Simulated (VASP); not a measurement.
Level of theory: PBE GGA, VASP's PBE PAW potentials (set 64) (plane waves; VASP).

Input for VASP

File KPOINTS:
```
Automatic mesh
0
Gamma
5 5 7
0 0 0
```

File POSCAR:
```
PbO2
1
    5.0687934915    -0.0000000000     0.0000000000
   -0.0000000000     5.0687934915     0.0000000000
    0.0000000000     0.0000000000     3.4552715644
Pb O
2 4
Direct
  1.0000000000   0.0000000000   0.0000000000
  0.5000000000   0.5000000000   0.5000000000
  0.3077796410   0.3077796410   0.0000000000
  0.8077796410   0.1922203590   0.5000000000
  0.1922203590   0.8077796410   0.5000000000
  0.6922203590   0.6922203590   1.0000000000
```

### INCAR
```
! general
SYSTEM   =  PbO2
PREC     =  Accurate
ENCUT    =  520   ! plane-wave cut-off (eV)
LREAL    =  .FALSE.
LASPH    =  .TRUE.   ! aspherical one-centre terms

! electronic loop
EDIFF    =  1E-7
NELM     =  100   ! most electronic steps
ALGO     =  Normal
LMAXMIX  =  4   ! l cut-off of mixed one-centre charges

! smearing
ISMEAR   =  -5

! functional
GGA      =  PE

! ions
ISIF     =  2

! output
LWAVE    =  .FALSE.
LCHARG   =  .TRUE.
LORBIT   =  11
NEDOS    =  601   ! DOS grid

! other
LEFG     =  .TRUE.
```

POTCAR, in this order: Pb_d O (PBE.64 set). Program: vasp_std.

Output of the run:

**OUTCAR**
```
 ion  position               nearest neighbor table
   1  0.000  0.000  0.000-   3 2.21   6 2.21   5 2.21   4 2.21   4 2.21   5 2.21   2 3.98   2 3.98
                             2 3.98   2 3.98   2 3.98   2 3.98   2 3.98   2 3.98
   2  0.500  0.500  0.500-   4 2.21   5 2.21   3 2.21   6 2.21   3 2.21   6 2.21   1 3.98   1 3.98
                             1 3.98   1 3.98   1 3.98   1 3.98   1 3.98   1 3.98
   3  0.308  0.308  0.000-   1 2.21   2 2.21   2 2.21
   4  0.808  0.192  0.500-   2 2.21   1 2.21   1 2.21
   5  0.192  0.808  0.500-   2 2.21   1 2.21   1 2.21
   6  0.692  0.692  0.000-   1 2.21   2 2.21   2 2.21
  LATTYP: Found a simple tetragonal cell.
 ALAT       =     5.0687934915
 C/A-ratio  =     0.6816753474
 Subroutine PRICEL returns:
 Original cell was already a primitive cell.
 Subroutine GETGRP returns: Found 16 space group operations
The static configuration has the point symmetry D_2h.
 The point group associated with its full space group is D_4h.
The dynamic configuration has the point symmetry D_2h.
 Subroutine INISYM returns: Found 16 space group operations
 Subroutine IBZKPT returns following result:
 Found     24 irreducible k-points:

 Following reciprocal coordinates:
            Coordinates               Weight
  0.000000  0.000000  0.000000      1.000000
...
```

**OSZICAR**
```
       N       E                     dE             d eps       ncg     rms          rms(c)
DAV:   1     0.682868741300E+03    0.68287E+03   -0.26497E+04  1488   0.201E+03
DAV:   2     0.578415482925E+02   -0.62503E+03   -0.60550E+03  1628   0.544E+02
DAV:   3    -0.338101140278E+02   -0.91652E+02   -0.89934E+02  1947   0.227E+02
DAV:   4    -0.373768776207E+02   -0.35668E+01   -0.35510E+01  1811   0.499E+01
DAV:   5    -0.375058219591E+02   -0.12894E+00   -0.12889E+00  2039   0.893E+00    0.139E+01
DAV:   6    -0.319030680178E+02    0.56028E+01   -0.26345E+01  2317   0.556E+01    0.472E+00
DAV:   7    -0.318998400631E+02    0.32280E-02   -0.17603E+00  1818   0.109E+01    0.277E+00
DAV:   8    -0.318949240336E+02    0.49160E-02   -0.48693E-01  2335   0.647E+00    0.120E+00
DAV:   9    -0.318658196991E+02    0.29104E-01   -0.12290E-01  2408   0.419E+00    0.138E-01
DAV:  10    -0.318676539089E+02   -0.18342E-02   -0.11214E-02  1684   0.629E-01    0.113E-01
DAV:  11    -0.318676159250E+02    0.37984E-04   -0.34357E-04  2342   0.205E-01    0.467E-02
DAV:  12    -0.318675956127E+02    0.20312E-04   -0.85340E-05  2093   0.607E-02    0.111E-02
DAV:  13    -0.318675955797E+02    0.32986E-07   -0.53597E-06  2136   0.204E-02    0.308E-03
DAV:  14    -0.318675951705E+02    0.40928E-06   -0.18424E-06  2147   0.196E-02    0.218E-03
DAV:  15    -0.318675952899E+02   -0.11943E-06   -0.29924E-07  1584   0.451E-03    0.758E-04
DAV:  16    -0.318675955007E+02   -0.21077E-06   -0.34690E-08  1080   0.175E-03    0.240E-04
DAV:  17    -0.318675955636E+02   -0.62927E-07   -0.21218E-08  1115   0.129E-03
   1 F= -.31867596E+02 E0= -.31867596E+02  d E =0.000000E+00
```

OUTCAR:
```
------------------------ aborting loop because EDIFF is reached ----------------------------------------
  FORCE on cell =-STRESS in cart. coord.  units (eV):
  Direction    XX          YY          ZZ          XY          YZ          ZX
  --------------------------------------------------------------------------------------
  Total        0.1359038      0.1359038     -0.1300817      0.0000000      0.0000000      0.0000000
  in kB        2.4527362      2.4527362     -2.3476603      0.0000000      0.0000000      0.0000000
  external PRESSURE =       0.8526041 kB  Pullay stress =       0.0000000 kB
  volume of cell :       88.78
      direct lattice vectors                 reciprocal lattice vectors
     5.068793492  0.000000000  0.000000000     0.197285607  0.000000000  0.000000000
     0.000000000  5.068793492  0.000000000     0.000000000  0.197285607  0.000000000
     0.000000000  0.000000000  3.455271564     0.000000000  0.000000000  0.289412853
 POSITION                                       TOTAL-FORCE (eV/Angst)
 -----------------------------------------------------------------------------------
      0.00000      0.00000      0.00000        -0.000000      0.000000      0.000000
      2.53440      2.53440      1.72764        -0.000000      0.000000      0.000000
      1.56007      1.56007      0.00000         0.012103      0.012103     -0.000000
      4.09447      0.97433      1.72764         0.012103     -0.012103      0.000000
      0.97433      4.09447      1.72764        -0.012103      0.012103     -0.000000
      3.50872      3.50872      0.00000        -0.012103     -0.012103      0.000000
 -----------------------------------------------------------------------------------
    total drift:                               -0.000000      0.000000     -0.000000
  FREE ENERGIE OF THE ION-ELECTRON SYSTEM (eV)
  ---------------------------------------------------
  free  energy   TOTEN  =       -31.8675955636 eV

  energy  without entropy=      -31.8675955636  energy(sigma->0) =      -31.86759556

 total charge

# of ion       s       p       d       tot
------------------------------------------
    1        1.052   0.734  10.008  11.794
    2        1.052   0.734  10.008  11.794
    3        1.580   3.365   0.000   4.945
    4        1.580   3.365   0.000   4.945
    5        1.580   3.365   0.000   4.945
    6        1.580   3.365   0.000   4.945
--------------------------------------------------
tot          8.425  14.928  20.017  43.370
```
(Selected blocks of OUTCAR.)

File OUTCAR:
```
 val. band max:        3.7239469207   @ k =   0.0000   0.0000   0.1429

 cond. band min:       3.8425718568   @ k =   0.0000   0.0000   0.0000


 Fermi energy:         3.7363538569

 k-point     1 :       0.0000    0.0000    0.0000
  band No.  band energies     occupation
      1     -14.2319      2.00000
      2     -14.1956      2.00000
      3     -12.6337      2.00000
      4     -12.6337      2.00000
      5     -11.7635      2.00000
      6     -11.6103      2.00000
      7     -11.5764      2.00000
      8     -11.5764      2.00000
      9     -11.4327      2.00000
     10     -11.3436      2.00000
     11     -11.3135      2.00000
     12     -11.2774      2.00000
     13     -11.2774      2.00000
     14      -9.3441      2.00000
     15      -4.1800      2.00000
     16       0.5647      2.00000
     17       0.6259      2.00000
     18       0.6259      2.00000
     19       1.4498      2.00000
     20       1.8295      2.00000
     21       2.0490      2.00000
     22       2.9897      2.00000
     23       3.1046      2.00000
     24       3.1046      2.00000
     25       3.2043      2.00000
     26       3.2043      2.00000
     27       3.8426      0.00000
     28       7.6061      0.00000
     29       9.4681      0.00000
     30       9.4681      0.00000
     31      13.2866      0.00000

 k-point     2 :       0.2000    0.0000    0.0000
  band No.  band energies     occupation
      1     -14.1407      2.00000
      2     -14.1329      2.00000
      3     -12.9422      2.00000
      4     -12.8218      2.00000
      5     -11.5722      2.00000
      6     -11.5720      2.00000
      7     -11.5598      2.00000
      8     -11.4875      2.00000
      9     -11.4187      2.00000
     10     -11.3230      2.00000
     11     -11.2828      2.00000
     12     -11.2825      2.00000
     13     -11.2100      2.00000
     14      -9.4906      2.00000
     15      -3.9315      2.00000
     16      -0.5568      2.00000
     17       0.6945      2.00000
...
```

Unless said otherwise, spin-orbit coupling is left out, though it shifts the bands of the heavy elements here.

The compound is PbO2 in the rutile structure. It was relaxed first, which changed the volume by +6 %. The band edges printed are the extremes on the 5×5×7 mesh only. Between its points the bands may come closer or cross, so the small gap between them doesn't show that PBE makes PbO2 a semiconductor.
